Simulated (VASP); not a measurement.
Method: PBE GGA, VASP's PBE PAW potentials (set 64) (plane waves; VASP 6.6.1).

A VASP calculation is set up with these files.

File POSCAR:
```
Ni
1
    0.0000000000     1.7414450000     1.7102100000
    1.7413430000     0.0000000000     1.7102100000
    1.7413430000     1.7414450000     0.0000000000
Ni
1
Direct
  0.0000000000   0.0000000000   0.0000000000
```

### INCAR
```
SYSTEM = Ni
PREC = Accurate
ENCUT = 400
EDIFF = 1E-6
NELM = 100
ALGO = Normal
LREAL = .FALSE.
LASPH = .TRUE.
ISMEAR = 1
SIGMA = 0.1
GGA = PE
LMAXMIX = 4
ISPIN = 1
LORBIT = 10
LWAVE = .FALSE.
LCHARG = .FALSE.
ISIF = 2
```

**KPOINTS**
```
Automatic
0
Gamma
  16 16 16
```

POTCAR, in this order: Ni (PBE.64 set). Program: vasp_std.

Q: What does the run give for the energy per atom (σ→0), pressure, band gap (on the k-mesh)?

A: 
```
Item                                                        Result
------------------------  ----------------------------------------
energy per atom (σ→0)                               -5.396 eV/atom
band gap (on the k-mesh)  none (metal, semimetal or under 0.01 eV)
pressure                                                  8.76 GPa
```

OSZICAR:
```
...
DAV:   5    -0.644293899869E+01   -0.69332E-04   -0.69330E-04 12723   0.248E-01    0.101E+01
DAV:   6    -0.571355116137E+01    0.72939E+00   -0.15739E+01 11781   0.650E+01    0.559E+00
DAV:   7    -0.541782929409E+01    0.29572E+00   -0.26466E+00 11822   0.247E+01    0.193E+00
DAV:   8    -0.539885727093E+01    0.18972E-01   -0.31750E-02 16299   0.215E+00    0.502E-01
DAV:   9    -0.539715492064E+01    0.17024E-02   -0.14995E-03 16371   0.310E-01    0.614E-02
DAV:  10    -0.539716746126E+01   -0.12541E-04   -0.18209E-05 15052   0.458E-02    0.198E-02
DAV:  11    -0.539716688671E+01    0.57455E-06   -0.41278E-07  6560   0.855E-03
   1 F= -.53971669E+01 E0= -.53964437E+01  d E =-.216970E-02
```

The compound is Ni in the fcc structure. The cell was not relaxed at this level and is slightly strained from cubic, with one axis shorter than the other two. The run is one of a series of settings (ISPIN = 1, the spin start removed against the base run), some of them coarse on purpose. The run is not spin-polarised, so no magnetic state was tried, though nickel's ground state is ferromagnetic.
